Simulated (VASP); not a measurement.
# LaBr3 (I4/mmm) in VASP: single point with PBE

Aim: the single point of LaBr3 with PBE.

Everything below comes from runs of VASP 6.6.1. Logs are shortened: lines on timing, memory, paths and dates and some standing lists are left out, and cuts for length are marked.

### 1 The cell of the first run

The structure is tetragonal, space group I4/mmm (No. 139). Conventional cell: a = 5.469 Å, b = 5.469 Å, c = 9.946 Å, α = 90.00°, β = 90.00°, γ = 90.00°. Within 3.6 Å of La (site symmetry 4/mmm) lie 2 Br at 2.72 Å. Br (site symmetry 4/mmm) has 2 Br at 2.25 Å within 3.0 Å. Br (site symmetry 4mm) has 1 Br at 2.25 Å and 1 La at 2.72 Å within 3.0 Å.

The cell was generated, and may not be a known phase.

### 2 Single point, PBE

The input, INCAR:

```
SYSTEM = LaBr3
  PREC = Accurate
  ENCUT = 500
  EDIFF = 1E-6
  ISMEAR = 0
  SIGMA = 0.1
  LREAL = .False.
  LASPH = .True.
  NELM = 200
  ALGO = Normal
  ISIF = 2
  LWAVE = .False.
  LCHARG = .False.
  GGA = PE
  NBANDS = 24
  GGA_COMPAT = .False.
  LMAXMIX = 6
```

The input, KPOINTS:

```
regular mesh
0
Gamma
  4 4 4
  0 0 0
```

The input, POSCAR:

```
LaBr3
1.0
   -2.7344759100      2.7344759100      4.9727629100
    2.7344759100     -2.7344759100      4.9727629100
    2.7344759100      2.7344759100     -4.9727629100
La Br
1 3
Direct
    0.0000000000      0.0000000000      0.0000000000
    0.5000000000      0.5000000000      0.0000000000
    0.7263047700      0.7263047700      0.0000000000
    0.2736952300      0.2736952300      0.0000000000
```

Potentials or basis: VASP PAW PBE potentials, release 64 (La, Br).

On the command line:

```console
cat potpaw_PBE.64/La/POTCAR potpaw_PBE.64/Br/POTCAR > POTCAR
mpirun -np 1 vasp_std > vasp.out
```

OUTCAR:

```text
SYSTEM = LaBr3
   PREC = Accurate
   ENCUT = 500
   EDIFF = 1E-6
   ISMEAR = 0
   LREAL = .False.
   LASPH = .True.
   NELM = 200
   ISIF = 2
   GGA = PE

 ion  position               nearest neighbor table
   1  0.000  0.000  0.000-   3 2.72   4 2.72
   2  0.500  0.500  0.000-   3 2.25   4 2.25
   3  0.726  0.726  0.000-   2 2.25   1 2.72
   4  0.274  0.274  0.000-   2 2.25   1 2.72

  LATTYP: Found a body centered tetragonal cell.
 ALAT       =     5.4689518200
 C/A-ratio  =     1.8185433237

  Lattice vectors:

 A1 = (  -2.7344759100,   2.7344759100,   4.9727629100)
 A2 = (   2.7344759100,  -2.7344759100,   4.9727629100)
 A3 = (   2.7344759100,   2.7344759100,  -4.9727629100)

Analysis of symmetry for initial positions (statically):
=====================================================================
 Subroutine PRICEL returns:
 Original cell was already a primitive cell.

 Routine SETGRP: Setting up the symmetry group for a
 body centered tetragonal supercell.

 Subroutine GETGRP returns: Found 16 space group operations
 (whereof 16 operations were pure point group operations)
 out of a pool of 16 trial point group operations.

The static configuration has the point symmetry D_4h.

Analysis of symmetry for dynamics (positions and initial velocities):
=====================================================================
 Subroutine PRICEL returns:
 Original cell was already a primitive cell.

 Routine SETGRP: Setting up the symmetry group for a
 body centered tetragonal supercell.

 Subroutine GETGRP returns: Found 16 space group operations
 (whereof 16 operations were pure point group operations)
 out of a pool of 16 trial point group operations.

The dynamic configuration has the point symmetry D_4h.

 Subroutine INISYM returns: Found 16 space group operations
 (whereof 16 operations are pure point group operations),
 and found     1 'primitive' translations

----------------------------------------------------------------------------------------

                                     Primitive cell

  volume of cell :     148.7325

  direct lattice vectors                    reciprocal lattice vectors
    -2.734475910  2.734475910  4.972762910     0.000000000  0.182850395  0.100547725
     2.734475910 -2.734475910  4.972762910     0.182850395  0.000000000  0.100547725
     2.734475910  2.734475910 -4.972762910     0.182850395  0.182850395  0.000000000

  length of vectors
     6.299451402  6.299451402  6.299451402     0.208672260  0.208672260  0.258589508

  position of ions in fractional coordinates (direct lattice)
     0.000000000  0.000000000  0.000000000
     0.500000000  0.500000000  0.000000000
     0.726304770  0.726304770  0.000000000
     0.273695230  0.273695230  0.000000000

  ion indices of the primitive-cell ions
   primitive index   ion index
                 1           1
                 2           2
                 3           3
                 4           4

----------------------------------------------------------------------------------------

 KPOINTS: regular mesh

Automatic generation of k-mesh.
 Grid dimensions read from file:
 generate k-points for:    4    4    4

 Generating k-lattice:

  Cartesian coordinates                     Fractional coordinates (reciprocal lattice)
     0.000000000  0.045712599  0.025136931     0.250000000  0.000000000  0.000000000
     0.045712599  0.000000000  0.025136931     0.000000000  0.250000000  0.000000000
     0.045712599  0.045712599  0.000000000     0.000000000  0.000000000  0.250000000

  Length of vectors
     0.052168065  0.052168065  0.064647377

  Shift w.r.t. Gamma in fractional coordinates (k-lattice)
     0.000000000  0.000000000  0.000000000

 Subroutine IBZKPT returns following result:
 ===========================================

 Found     13 irreducible k-points:

 Following reciprocal coordinates:
            Coordinates               Weight
  0.000000  0.000000  0.000000      1.000000
  0.250000 -0.000000  0.000000      8.000000
  0.500000 -0.000000  0.000000      4.000000
  0.250000  0.250000  0.000000      8.000000
  0.500000  0.250000  0.000000     16.000000
 -0.250000  0.250000  0.000000      4.000000
  0.500000  0.500000  0.000000      2.000000
  0.250000  0.250000  0.250000      2.000000
 -0.250000  0.250000  0.250000      4.000000
  0.500000  0.500000  0.250000      4.000000
 -0.250000  0.500000  0.250000      8.000000
 -0.250000 -0.250000  0.250000      2.000000
  0.500000  0.500000  0.500000      1.000000
   k-points           NKPTS =     13   k-points in BZ     NKDIM =     13   number of bands    NBANDS=     24
   number of dos      NEDOS =    301   number of ions     NIONS =      4
   total plane-waves  NPLWV = 110592
   dimension x,y,z NGX =    48 NGY =   48 NGZ =   48
   dimension x,y,z NGXF=    96 NGYF=   96 NGZF=   96
   ions per type =               1   3
   NGX,Y,Z   is equivalent  to a cutoff of  12.67, 12.67, 12.67 a.u.
   NGXF,Y,Z  is equivalent  to a cutoff of  25.33, 25.33, 25.33 a.u.
 SYSTEM =  LaBr3
   PREC   = accura    normal or accurate (medium, high low for compatibility)
   ISTART =      0    job   : 0-new  1-cont  2-samecut
   ICHARG =      2    charge: 1-file 2-atom 10-const
   ISPIN  =      1    spin polarized calculation?
   LNONCOLLINEAR =      F non collinear calculations
   LSORBIT =      F    spin-orbit coupling
   LASPH  =      T    aspherical Exc in radial PAW
   ENCUT  =  500.0 eV  36.75 Ry    6.06 a.u.  11.49 11.49 11.49*2*pi/ulx,y,z
   NELM   =    200;   NELMIN=  2; NELMDL= -5     # of ELM steps
   EDIFF  = 0.1E-05   stopping-criterion for ELM
   LREAL  =      F    real-space projection
   EDIFFG = 0.1E-04   stopping-criterion for IOM
   NSW    =      0    number of steps for IOM
   IBRION =     -1    ionic relax: 0-MD 1-quasi-New 2-CG
   NFREE  =      0    steps in history (QN), initial steepest desc. (CG)
   ISIF   =      2    stress and relaxation
   ISYM   =      2    0-nonsym 1-usesym 2-fastsym
   POTIM  = 0.5000    time-step for ionic-motion
   TEBEG  =    0.0;   TEEND  =   0.0 temperature during run
   PSTRESS=    0.0 pullay stress
   NELECT =      32.0000    total number of electrons
   NUPDOWN=      -1.0000    fix difference up-down
   EMIN   =  10.00;   EMAX   =-10.00  energy-range for DOS
   EFERMI =   0.00;   METHOD = LEGACY
   ISMEAR =     0;   SIGMA  =   0.10  broadening in eV -4-tet -1-fermi 0-gaus
   EFERMI_NEDOS =   21; number of points for ismear=-14 and -15
   IALGO  =     38    algorithm
   IMIX   =      4    mixing-type and parameters
     AMIX     =   0.40;   BMIX     =  1.00
     AMIX_MAG =   1.60;   BMIX_MAG =  1.00
  volume/ion in A,a.u.               =      37.18       250.92
  Fermi-wavevector in a.u.,A,eV,Ry     =   0.980971  1.853766 13.092943  0.962304
  Thomas-Fermi vector in A             =   2.111942
   LORBIT       =      0    0 simple, 1 ext, 2 COOP (PROOUT), +10 PAW based schemes
   GGA     = PE    functional components
   LHFCALC =     F    Hartree Fock is set to
   AEXX    =    0.0000 exact exchange contribution
   IVDW    =     0    specifies the selected vdW correction
   LEPSILON=     F    determine dielectric tensor
   LRPA    =     F    only Hartree local field effects (RPA)
 non-spin polarized calculation
 Gauss-broadening in eV      SIGMA  =   0.10
  energy-cutoff  :      500.00
  volume of cell :      148.73
 maximum number of plane-waves:      3792
 NGX is ok and might be reduce to    48
   NGX = 23   NGY = 23   NGZ = 23

 number of electron      31.9999998 magnetization

 Free energy of the ion-electron system (eV)
  ---------------------------------------------------
  ext. energy  EPLUGINS =         0.00000000
  ---------------------------------------------------
  free energy    TOTEN  =        -9.08725578 eV

  energy without entropy =       -9.05171798  energy(sigma->0) =       -9.06948688

 E-fermi :   4.4070     XC(G=0):  -7.9015

 val. band max:        4.3254615142   @ k =  -0.2500   0.5000   0.2500
 cond. band min:       4.4095706533   @ k =   0.2500   0.2500   0.0000
 fundamental gap:      0.0841091391
 Fermi energy:         4.4070497515

 k-point     1 :       0.0000    0.0000    0.0000
  band No.  band energies     occupation
      1     -30.0099      2.00000
      2     -15.2195      2.00000
      3     -14.6476      2.00000
      4     -13.7405      2.00000
      5     -13.7405      2.00000
      6     -12.3981      2.00000
[... 16 lines left out ...]
     23       4.9815      0.00000
     24       5.1049      0.00000

 k-point     2 :       0.2500   -0.0000    0.0000
  band No.  band energies     occupation
      1     -30.0097      2.00000
      2     -15.3244      2.00000
      3     -14.4048      2.00000
      4     -13.7401      2.00000
      5     -13.7368      2.00000
      6     -12.8564      2.00000
[... 16 lines left out ...]
     23       5.0875      0.00000
     24       5.1008      0.00000

 k-point     3 :       0.5000   -0.0000    0.0000
  band No.  band energies     occupation
      1     -30.0094      2.00000
      2     -15.3968      2.00000
      3     -14.1145      2.00000
      4     -13.7398      2.00000
      5     -13.7170      2.00000
      6     -13.2972      2.00000
[... 16 lines left out ...]
     23       5.0899      0.00000
     24       5.2465      0.00000
[... 217 lines left out ...]
 k-point    12 :      -0.2500   -0.2500    0.2500
  band No.  band energies     occupation
      1     -30.0098      2.00000
      2     -15.3928      2.00000
      3     -14.0958      2.00000
      4     -13.7422      2.00000
      5     -13.7422      2.00000
      6     -13.2942      2.00000
[... 16 lines left out ...]
     23       5.0035      0.00000
     24       5.0523      0.00000

 k-point    13 :       0.5000    0.5000    0.5000
  band No.  band energies     occupation
      1     -30.0096      2.00000
      2     -15.1417      2.00000
      3     -14.7904      2.00000
      4     -13.7438      2.00000
      5     -13.7438      2.00000
      6     -12.4414      2.00000
[... 16 lines left out ...]
     23       4.9807      0.00000
     24       4.9809      0.00000

------------------------ aborting loop because EDIFF is reached ----------------------------------------

  FORCE on cell =-STRESS in cart. coord.  units (eV):
  Direction    XX          YY          ZZ          XY          YZ          ZX
  --------------------------------------------------------------------------------------
  -------------------------------------------------------------------------------------
  Total       -0.6136903     -0.6136903     32.7071812      0.0000000     -0.0000000     -0.0000000
  in kB       -6.6107977     -6.6107977    352.3284803      0.0000000     -0.0000000     -0.0000000
  external PRESSURE =     113.0356283 kB  Pullay stress =       0.0000000 kB

 VOLUME and BASIS-vectors are now :
 -----------------------------------------------------------------------------
  energy-cutoff  :      500.00
  volume of cell :      148.73
      direct lattice vectors                 reciprocal lattice vectors
    -2.734475910  2.734475910  4.972762910     0.000000000  0.182850395  0.100547725
     2.734475910 -2.734475910  4.972762910     0.182850395  0.000000000  0.100547725
     2.734475910  2.734475910 -4.972762910     0.182850395  0.182850395  0.000000000

 POSITION                                       TOTAL-FORCE (eV/Angst)
 -----------------------------------------------------------------------------------
      0.00000      0.00000      0.00000        -0.000000     -0.000000     -0.000000
      0.00000      0.00000      4.97276        -0.000000     -0.000000     -0.000000
      0.00000      0.00000      7.22348        -0.000000     -0.000000      5.350570
      0.00000      0.00000      2.72204         0.000000      0.000000     -5.350570
 -----------------------------------------------------------------------------------
    total drift:                                0.000000      0.000000      0.000000

  FREE ENERGIE OF THE ION-ELECTRON SYSTEM (eV)
  ---------------------------------------------------
  free  energy   TOTEN  =        -9.0872557769 eV

  energy  without entropy=       -9.0517179793  energy(sigma->0) =       -9.06948688
```

Run time: 3.5 min. Hardware: 1 thread of Intel Xeon 8481C, shared host; peak memory 0.35 GiB.

What came out:

```
Free energy            : -9.0873 eV
Pressure               : 11.3 GPa
Largest force          : 5.351 eV/Å
Band gap on the k mesh : zero (bands 16 and 17 overlap by 0.89 eV)
```

Forces in eV/Å, atoms in the order of the input:
```
La   0.000  0.000  0.000
Br   0.000  0.000  0.000
Br   0.000  0.000  5.351
Br   0.000  0.000 -5.351
```

Stress tensor (GPa, compression positive):
```
-0.66  0.00  0.00
 0.00 -0.66  0.00
 0.00  0.00 35.23
```

Caveat: the stress differs along the axes, from -1 to 35 GPa; spin-orbit coupling is left out, which moves the levels of the heavy elements; forces of over 1 eV/Å act on the atoms, so gaps and moduli don't describe the material at rest.

The gap in the log of VASP goes by the Fermi energy; the results here count the filled bands.